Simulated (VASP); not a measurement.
Calculation: PBE GGA, VASP's PBE PAW potentials (set 64) (plane waves; VASP 6.6.1).

A VASP calculation is set up with these files.

### POSCAR
```
NbN(110) slab
1
    3.1243647658     0.0000000000     0.0000000000
    0.0000000000     4.4185186974     0.0000000000
    0.0000000000     0.0000000000    24.4705375874
Nb N
6 6
Direct
  0.0000000000   0.0000000000   0.3490954358
  0.5000000000   0.5000000000   0.3952580011
  0.0000000000   0.0000000000   0.4727088134
  0.5000000000   0.5000000000   0.5272911866
  0.0000000000   0.0000000000   0.6047419989
  0.5000000000   0.5000000000   0.6509045642
  0.5000000000   0.0000000000   0.4056350254
  0.0000000000   0.5000000000   0.3372412887
  0.5000000000   0.0000000000   0.5356856663
  0.0000000000   0.5000000000   0.4643143337
  0.5000000000   0.0000000000   0.6627587113
  0.0000000000   0.5000000000   0.5943649746
```

**KPOINTS**
```
Automatic mesh
0
Gamma
9 6 1
0 0 0
```

**INCAR**
```
LMAXMIX=4   # l cut-off of mixed one-centre charges
SYSTEM=NbN(110) slab
NELM=100
LASPH=.TRUE.   # aspherical one-centre terms
IDIPOL=3
ISMEAR=1   # Methfessel-Paxton
LDIPOL=.TRUE.
ALGO=Normal   # blocked Davidson
DIPOL=0.5 0.5 0.5
EDIFF=1E-6
NELMIN=4
LVHAR=.TRUE.
LREAL=.FALSE.   # projection in real space or not
LCHARG=.FALSE.
GGA=PE   # PBE
PREC=Normal
SIGMA=0.1
LWAVE=.FALSE.
LORBIT=11   # lm-projected
ENCUT=450
```

POTCAR, in this order: Nb_sv N (PBE.64 set). Program: vasp_std. Read from the step before: WAVECAR.

What VASP printed:

**OSZICAR**
```
       N       E                     dE             d eps       ncg     rms          rms(c)
DAV:   1    -0.119841281931E+03   -0.11984E+03   -0.33904E-03  4088   0.264E-01    0.103E-01
DAV:   2    -0.119842339908E+03   -0.10580E-02   -0.20056E-02  4016   0.668E-01    0.193E-01
DAV:   3    -0.119840553032E+03    0.17869E-02   -0.75578E-03  3992   0.448E-01    0.177E-02
DAV:   4    -0.119840568500E+03   -0.15468E-04   -0.23031E-04  3520   0.521E-02    0.528E-03
DAV:   5    -0.119840570114E+03   -0.16139E-05   -0.14602E-05  3152   0.144E-02    0.299E-03
DAV:   6    -0.119840570536E+03   -0.42256E-06   -0.17644E-06  2200   0.564E-03
   1 F= -.11984057E+03 E0= -.11983990E+03  d E =-.202133E-02
```

**OUTCAR**
```
------------------------ aborting loop because EDIFF is reached ----------------------------------------
  FORCE on cell =-STRESS in cart. coord.  units (eV):
  Direction    XX          YY          ZZ          XY          YZ          ZX
  --------------------------------------------------------------------------------------
  Total        4.8366016    -17.7172384     -1.0091964      0.0000000      0.0000000      0.0000000
  in kB       22.9387083    -84.0281249     -4.7863489      0.0000000      0.0000000      0.0000000
  external PRESSURE =     -21.9585885 kB  Pullay stress =       0.0000000 kB
  volume of cell :      337.82
      direct lattice vectors                 reciprocal lattice vectors
     3.124364766  0.000000000  0.000000000     0.320065061  0.000000000  0.000000000
     0.000000000  4.418518697  0.000000000     0.000000000  0.226320192  0.000000000
     0.000000000  0.000000000 24.470537587     0.000000000  0.000000000  0.040865469
 POSITION                                       TOTAL-FORCE (eV/Angst)
 -----------------------------------------------------------------------------------
      0.00000      0.00000      8.54255         0.000000      0.000000      0.003567
      1.56218      2.20926      9.67218         0.000000      0.000000     -0.001296
      0.00000      0.00000     11.56744         0.000000      0.000000      0.004254
      1.56218      2.20926     12.90310         0.000000      0.000000     -0.004254
      0.00000      0.00000     14.79836         0.000000      0.000000      0.001296
      1.56218      2.20926     15.92798         0.000000      0.000000     -0.003567
      1.56218      0.00000      9.92611         0.000000      0.000000      0.007030
      0.00000      2.20926      8.25248         0.000000      0.000000      0.002849
      1.56218      0.00000     13.10852         0.000000      0.000000      0.005469
      0.00000      2.20926     11.36202         0.000000      0.000000     -0.005469
      1.56218      0.00000     16.21806         0.000000      0.000000     -0.002849
      0.00000      2.20926     14.54443         0.000000      0.000000     -0.007030
 -----------------------------------------------------------------------------------
    total drift:                                0.000000      0.000000      0.000000
  FREE ENERGIE OF THE ION-ELECTRON SYSTEM (eV)
  ---------------------------------------------------
  free  energy   TOTEN  =      -119.8405705363 eV

  energy  without entropy=     -119.8385492106  energy(sigma->0) =     -119.83989676

 total charge

# of ion       s       p       d       tot
------------------------------------------
    1        2.150   6.023   2.543  10.717
    2        2.160   6.059   2.423  10.642
    3        2.145   6.046   2.435  10.626
    4        2.145   6.046   2.435  10.626
    5        2.160   6.059   2.423  10.642
    6        2.150   6.023   2.543  10.717
    7        1.253   2.475   0.000   3.727
    8        1.268   2.373   0.000   3.641
    9        1.246   2.466   0.000   3.712
   10        1.246   2.466   0.000   3.712
   11        1.268   2.373   0.000   3.641
   12        1.253   2.475   0.000   3.727
--------------------------------------------------
tot         20.443  50.883  14.802  86.128
```
(Selected blocks of OUTCAR.)

At this cut-off the stress carries a Pulay error, which pulls relaxed volumes low.

The cell is a thin slab with vacuum, built from NbN (rock salt, the cubic δ form, which competes with hexagonal ones): (110) face.
